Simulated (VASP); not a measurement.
Method: HSE06 screened hybrid, VASP's PBE PAW potentials (set 64) (plane waves; VASP).

VASP ran on this input.

INCAR:
```
LASPH=.True.
ENCUT=500
ISYM=0
ISMEAR=0   ! Gaussian
PREC=Normal
EDIFF=1E-5
NEDOS=601
PRECFOCK=Fast
NELMIN=4
SYSTEM=C32Si32
LORBIT=11   ! lm-projected
SIGMA=0.05   ! width (eV)
ALGO=Normal   ! blocked Davidson
LHFCALC=.True.
AEXX=0.25
NELM=50
HFSCREEN=0.2
LWAVE=.False.
LREAL=Auto   ! projection in real space or not
LCHARG=.False.
GGA=PE   ! PBE
```

File POSCAR:
```
C32Si32
9.6211950
  0.8971656709  -0.0000941630  -0.0258467844
  0.0026050626   0.9999999897   0.0193392999
 -0.0244132867   0.0200420045   0.9492224013
Si C
32 32
direct
  0.9544933032   0.9728517393   0.5346708099
  0.0834593157   0.2979329352   0.5233436474
  0.6597148283   0.3642414566   0.6533586928
  0.0780287005   0.9409151871   0.3095174602
  0.8323185842   0.5395699076   0.6048590158
  0.4359415091   0.8303375145   0.0789732846
  0.3433527540   0.6766901533   0.3776599542
  0.4240767223   0.8654480400   0.8310723149
  0.4181751544   0.4516582722   0.5528651492
  0.1107211890   0.3106293872   0.2701527761
  0.7825752966   0.7452161051   0.7233454031
  0.8300622055   0.1041497652   0.9849093454
  0.3145497060   0.1539758394   0.0938991619
  0.8275070854   0.5718195656   0.9865537621
  0.0748465492   0.3740271841   0.8205450686
  0.3336559000   0.5659923208   0.7743977303
  0.5753673929   0.3707964743   0.9957785291
  0.3239778832   0.1957729780   0.7454866555
  0.8215130891   0.0898188332   0.2759537290
  0.9483538101   0.6302323352   0.3147995652
  0.0930349429   0.0657580114   0.9481790130
  0.8255730870   0.8509391218   0.0738796123
  0.7843071078   0.1414397166   0.7013124582
  0.0881045659   0.8236665024   0.8862172175
  0.4890820714   0.8161386845   0.5486114237
  0.4104497669   0.4217272774   0.1951716509
  0.6118273560   0.9430551177   0.2765913877
  0.1351166628   0.5963846194   0.5045911245
  0.2116501016   0.6877540190   0.1285707362
  0.6167227361   0.2272163257   0.4481837171
  0.1710373920   0.8273738087   0.6024901707
  0.6546885953   0.6226274338   0.2968329513
  0.3834167266   0.1967634303   0.4217827751
  0.7837924473   0.3634793246   0.1873604157
  0.9974259846   0.1499580030   0.6446895161
  0.3446912350   0.9696940892   0.5765472930
  0.6593705926   0.9139087509   0.4831872115
  0.4782493169   0.5257120080   0.3541429613
  0.0363377641   0.4597866837   0.6272414060
  0.3821954091   0.2863627486   0.9254185701
  0.3208787701   0.2578508931   0.2676293551
  0.0087354645   0.7876979358   0.1950852138
  0.7339421038   0.2637936837   0.2897570571
  0.2896542126   0.9741774493   0.3091959525
  0.5321808422   0.6186980555   0.8184526540
  0.2470135952   0.7456295493   0.7846643335
  0.9494709267   0.4072310827   0.9841192149
  0.8126958846   0.3109818596   0.0385548424
  0.2702297368   0.4277672147   0.9114466330
  0.2262267954   0.4868591356   0.0640427792
  0.7951381431   0.6786784907   0.4468937879
  0.4027738700   0.9901547371   0.1878992078
  0.7174164723   0.0573033972   0.5200884011
  0.3898761820   0.0224723404   0.7197739709
  0.1061926601   0.1833230808   0.7761930337
  0.0774097770   0.4156507952   0.1026193787
  0.8872072799   0.7526004146   0.9095130083
  0.3388006240   0.0455425549   0.4386628698
  0.7972821894   0.5188745449   0.1949983967
  0.3084984194   0.2810080451   0.5479993821
  0.6370774699   0.7836269556   0.1650529876
  0.5690567890   0.7488759123   0.7388350046
  0.6324553694   0.5359832168   0.9041612538
  0.7998054687   0.8203339796   0.5204475340
```

KPOINTS:
```
Automatic mesh
0
Gamma
1 1 1
0 0 0
```

POTCAR, in this order: Si C (PBE.64 set). Program: vasp_gam. Read from the step before: WAVECAR.

Output

OSZICAR:
```
       N       E                     dE             d eps       ncg     rms          rms(c)
DAV:   1    -0.509581882144E+03   -0.50958E+03   -0.10223E+01   336   0.799E+00    0.135E+01
DAV:   2    -0.509662487170E+03   -0.80605E-01   -0.39942E-01   372   0.149E+00    0.943E+00
DAV:   3    -0.509640717420E+03    0.21770E-01   -0.53059E-02   376   0.586E-01    0.572E+00
DAV:   4    -0.509634206342E+03    0.65111E-02   -0.11546E-02   364   0.249E-01    0.332E+00
DAV:   5    -0.509631395512E+03    0.28108E-02   -0.17623E-03   376   0.116E-01    0.191E+00
DAV:   6    -0.509630579251E+03    0.81626E-03   -0.14322E-03   356   0.896E-02    0.107E+00
DAV:   7    -0.509630338370E+03    0.24088E-03   -0.21019E-04   364   0.380E-02    0.615E-01
DAV:   8    -0.509630255721E+03    0.82649E-04   -0.80174E-05   372   0.248E-02    0.349E-01
DAV:   9    -0.509630235541E+03    0.20179E-04   -0.30820E-05   288   0.142E-02    0.198E-01
DAV:  10    -0.509630230501E+03    0.50397E-05   -0.83704E-06   188   0.804E-03
   1 F= -.50963023E+03 E0= -.50963023E+03  d E =-.473441E-11
```

### OUTCAR
```
------------------------ aborting loop because EDIFF is reached ----------------------------------------
  volume of cell :      757.58
      direct lattice vectors                 reciprocal lattice vectors
     8.631805867 -0.000905960 -0.248676953     0.115936698 -0.000359835  0.002989402
     0.025063815  9.621194901  0.186067176    -0.000052375  0.103979815 -0.002196790
    -0.234884992  0.192828033  9.132653821     0.003157957 -0.002128266  0.109623354
  FREE ENERGIE OF THE ION-ELECTRON SYSTEM (eV)
  ---------------------------------------------------
  free  energy   TOTEN  =      -509.6302305013 eV

  energy  without entropy=     -509.6302305013  energy(sigma->0) =     -509.63023050

  exchange ACFDT corr.  =         0.00000000  see jH, gK, PRB 81, 115126

 total charge

# of ion       s       p       d       tot
------------------------------------------
    1        0.721   0.865   0.000   1.587
    2        0.743   0.915   0.000   1.657
    3        0.788   0.968   0.000   1.756
    4        0.764   0.884   0.000   1.648
    5        0.764   0.958   0.000   1.722
    6        0.758   0.952   0.000   1.710
    7        0.769   0.920   0.000   1.689
    8        0.751   0.982   0.000   1.733
    9        0.752   0.865   0.000   1.617
   10        0.776   0.939   0.000   1.715
   11        0.763   0.955   0.000   1.719
   12        0.758   0.865   0.000   1.623
   13        0.738   0.888   0.000   1.626
   14        0.736   0.952   0.000   1.688
   15        0.736   0.958   0.000   1.694
   16        0.745   0.993   0.000   1.738
   17        0.733   0.899   0.000   1.632
   18        0.728   0.981   0.000   1.709
   19        0.820   0.867   0.000   1.687
   20        0.750   0.919   0.000   1.669
   21        0.757   0.942   0.000   1.699
   22        0.730   0.862   0.000   1.592
   23        0.768   0.849   0.000   1.617
   24        0.756   0.874   0.000   1.630
   25        0.769   0.933   0.000   1.702
   26        0.750   0.952   0.000   1.702
   27        0.766   0.967   0.000   1.733
   28        0.750   0.953   0.000   1.704
   29        0.750   0.855   0.000   1.605
   30        0.743   0.954   0.000   1.697
   31        0.772   0.899   0.000   1.671
   32        0.721   0.961   0.000   1.682
   33        0.827   1.604   0.000   2.432
   34        0.871   1.644   0.000   2.514
   35        0.845   1.586   0.000   2.431
   36        0.855   1.702   0.000   2.557
   37        0.845   1.701   0.000   2.545
   38        0.846   1.645   0.000   2.491
   39        0.844   1.623   0.000   2.466
   40        0.831   1.544   0.000   2.375
   41        0.840   1.680   0.000   2.520
   42        0.853   1.539   0.000   2.393
   43        0.876   1.677   0.000   2.553
   44        0.861   1.644   0.000   2.505
   45        0.882   1.712   0.000   2.594
   46        0.853   1.646   0.000   2.499
   47        0.831   1.668   0.000   2.498
   48        0.843   1.549   0.000   2.392
   49        0.827   1.613   0.000   2.439
   50        0.833   1.580   0.000   2.412
   51        0.845   1.666   0.000   2.510
   52        0.848   1.640   0.000   2.488
   53        0.856   1.589   0.000   2.446
   54        0.855   1.707   0.000   2.562
   55        0.846   1.664   0.000   2.510
   56        0.855   1.628   0.000   2.482
   57        0.844   1.656   0.000   2.500
   58        0.879   1.684   0.000   2.563
   59        0.843   1.649   0.000   2.493
   60        0.837   1.625   0.000   2.462
   61        0.850   1.622   0.000   2.472
   62        0.848   1.714   0.000   2.562
   63        0.875   1.706   0.000   2.582
   64        0.845   1.617   0.000   2.462
--------------------------------------------------
tot         51.311  82.049   0.000 133.359
```
(Selected blocks of OUTCAR.)

**OUTCAR**
```
 val. band max:        7.2985813605   @ k =   0.0000   0.0000   0.0000

 cond. band min:       8.2111761322   @ k =   0.0000   0.0000   0.0000


 Fermi energy:         7.5357946934

 k-point     1 :       0.0000    0.0000    0.0000
  band No.  band energies     occupation
      1     -12.1934      2.00000
      2     -11.9792      2.00000
      3     -11.0162      2.00000
      4     -10.8307      2.00000
      5     -10.5441      2.00000
      6      -9.9172      2.00000
      7      -9.8129      2.00000
      8      -9.4223      2.00000
      9      -9.1732      2.00000
     10      -9.0066      2.00000
     11      -8.4771      2.00000
     12      -8.2586      2.00000
     13      -8.0762      2.00000
     14      -7.8928      2.00000
     15      -7.6903      2.00000
     16      -7.4908      2.00000
     17      -7.2656      2.00000
     18      -7.0876      2.00000
     19      -7.0632      2.00000
     20      -6.8784      2.00000
     21      -6.6237      2.00000
     22      -6.4106      2.00000
     23      -5.8324      2.00000
     24      -5.4863      2.00000
     25      -5.0578      2.00000
     26      -4.7945      2.00000
     27      -4.7689      2.00000
     28      -4.4353      2.00000
     29      -4.2563      2.00000
     30      -4.0442      2.00000
     31      -3.8852      2.00000
     32      -3.8705      2.00000
     33      -3.5775      2.00000
     34      -3.3212      2.00000
     35      -3.1763      2.00000
     36      -3.0906      2.00000
     37      -2.8481      2.00000
     38      -2.6329      2.00000
     39      -2.5864      2.00000
     40      -2.4576      2.00000
     41      -2.2651      2.00000
     42      -2.2217      2.00000
     43      -2.1040      2.00000
     44      -1.9057      2.00000
     45      -1.7656      2.00000
     46      -1.6849      2.00000
     47      -1.5691      2.00000
     48      -1.3528      2.00000
     49      -1.1872      2.00000
     50      -1.0819      2.00000
     51      -0.9302      2.00000
...
```
